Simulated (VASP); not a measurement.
Output of a VASP run:

**OSZICAR**
```
       N       E                     dE             d eps       ncg     rms          rms(c)
DAV:   1     0.273733787763E+03    0.27373E+03   -0.16965E+04 12424   0.113E+03
DAV:   2    -0.495954906769E+01   -0.27869E+03   -0.26851E+03 11096   0.336E+02
DAV:   3    -0.191385718003E+02   -0.14179E+02   -0.13823E+02 12302   0.837E+01
DAV:   4    -0.194344237095E+02   -0.29585E+00   -0.29503E+00 11936   0.118E+01
DAV:   5    -0.194404074131E+02   -0.59837E-02   -0.59829E-02 12112   0.196E+00    0.135E+01
DAV:   6    -0.214441366610E+02   -0.20037E+01   -0.26514E+01 11196   0.522E+01    0.184E+01
DAV:   7    -0.215832343784E+02   -0.13910E+00   -0.32009E+00 11112   0.186E+01    0.747E+00
DAV:   8    -0.215733307478E+02    0.99036E-02   -0.39654E-01 12662   0.614E+00    0.404E+00
DAV:   9    -0.215710773652E+02    0.22534E-02   -0.83364E-02 11622   0.244E+00    0.102E+00
DAV:  10    -0.215759126686E+02   -0.48353E-02   -0.25627E-02 12206   0.164E+00    0.303E-01
DAV:  11    -0.215766877974E+02   -0.77513E-03   -0.22800E-03 11024   0.361E-01    0.151E-01
DAV:  12    -0.215767322483E+02   -0.44451E-04   -0.21388E-04 12364   0.146E-01    0.660E-02
DAV:  13    -0.215767792323E+02   -0.46984E-04   -0.75938E-05 12526   0.581E-02    0.301E-02
DAV:  14    -0.215767826292E+02   -0.33968E-05   -0.69943E-06 11758   0.252E-02    0.127E-02
DAV:  15    -0.215767812210E+02    0.14082E-05   -0.24564E-06  9138   0.114E-02    0.717E-03
DAV:  16    -0.215767814920E+02   -0.27102E-06   -0.11344E-06  7960   0.754E-03
   1 F= -.21576781E+02 E0= -.21576923E+02  d E =0.423120E-03  mag=     8.1668
```

### OUTCAR
```
------------------------ aborting loop because EDIFF is reached ----------------------------------------
  FORCE on cell =-STRESS in cart. coord.  units (eV):
  Direction    XX          YY          ZZ          XY          YZ          ZX
  --------------------------------------------------------------------------------------
  Total        4.1142873      3.6370836      4.5260846      0.2747446      0.0000000      0.0000000
  in kB       75.0953630     66.3852793     82.6116254      5.0147315      0.0000000      0.0000000
  external PRESSURE =      74.6974226 kB  Pullay stress =       0.0000000 kB
  volume of cell :       87.78
      direct lattice vectors                 reciprocal lattice vectors
     2.060471000 -3.610019000  0.000000000     0.242662964 -0.138503426  0.000000000
     2.060471000  3.610019000  0.000000000     0.242662964  0.138503426  0.000000000
     0.000000000  0.000000000  5.900463000     0.000000000  0.000000000  0.169478226
 POSITION                                       TOTAL-FORCE (eV/Angst)
 -----------------------------------------------------------------------------------
      0.00000      0.00000      2.95023         0.135023      0.006078     -0.006791
      0.00000      0.00000      0.00000         0.135023      0.006078      0.006791
      2.06047      1.20334      1.47512         0.007137      0.073590      0.000000
      2.10286     -1.20334      4.42535        -0.277184     -0.085745      0.000000
 -----------------------------------------------------------------------------------
    total drift:                               -0.000033      0.000059      0.000000
  FREE ENERGIE OF THE ION-ELECTRON SYSTEM (eV)
  ---------------------------------------------------
  free  energy   TOTEN  =       -21.5767814920 eV

  energy  without entropy=      -21.5772046123  energy(sigma->0) =      -21.57692253

 total charge

# of ion       s       p       d       tot
------------------------------------------
    1        0.285   6.231   4.918  11.433
    2        0.285   6.231   4.918  11.433
    3        1.154   1.330   0.031   2.515
    4        1.154   1.330   0.031   2.516
--------------------------------------------------
tot          2.878  15.123   9.898  27.898

 magnetization (x)

# of ion       s       p       d       tot
------------------------------------------
    1        0.047   0.033   4.231   4.310
    2        0.047   0.033   4.231   4.310
    3        0.016  -0.239   0.004  -0.219
    4        0.016  -0.239   0.004  -0.219
--------------------------------------------------
tot          0.125  -0.413   8.471   8.183
```
(Selected blocks of OUTCAR.)

**POSCAR**
```
MnSb
1
    2.0604710000    -3.6100190000     0.0000000000
    2.0604710000     3.6100190000     0.0000000000
    0.0000000000     0.0000000000     5.9004630000
Mn Sb
2 2
Direct
  0.0000000000   0.0000000000   0.5000000000
  0.0000000000   0.0000000000   0.0000000000
  0.3333330000   0.6666670000   0.2500000000
  0.6769530000   0.3436190000   0.7500000000
```

Task: Write an INCAR and KPOINTS that could have produced this output.

Result: Several could match; the one computed here: the input of the run itself, PBE GGA + U (Dudarev), plane waves, VASP's PBE PAW potentials (set 64).

### INCAR
```
# general
SYSTEM   =MnSb
PREC     =Accurate
ENCUT    =400   # plane-wave cut-off (eV)
LREAL    =.FALSE.   # projection in real space or not
LASPH    =.TRUE.   # aspherical one-centre terms

# electronic loop
EDIFF    =1E-6
NELM     =100
ALGO     =Normal   # blocked Davidson
LMAXMIX  =4

# smearing
ISMEAR   =1   # Methfessel-Paxton
SIGMA    =0.1   # width (eV)

# functional
GGA      =PE

# spin
ISPIN    =2
MAGMOM   =2*3.6 2*0.0

# DFT+U
LDAU     =.TRUE.
LDAUTYPE =2
LDAUL    =2 -1
LDAUU    =5.0 0
LDAUJ    =0 0
LDAUPRINT=1

# ions
ISIF     =2

# output
LWAVE    =.FALSE.
LCHARG   =.FALSE.
LORBIT   =10
```

### KPOINTS
```
Automatic mesh
0
Gamma
8 8 5
0 0 0
```

POTCAR, in this order: Mn_pv Sb (PBE.64 set). Program: vasp_std.

The moments were started parallel, and other spin orders were not tried in this run.

The compound is MnSb in the NiAs type structure. The cell was not relaxed at this level, atoms are displaced from their ideal sites. The run is one of a series of settings (LDAU = .TRUE., LDAUJ = 0 0, LDAUL = 2 -1, LDAUTYPE = 2, LDAUU = 5.0 0 against the base run), some of them coarse on purpose.
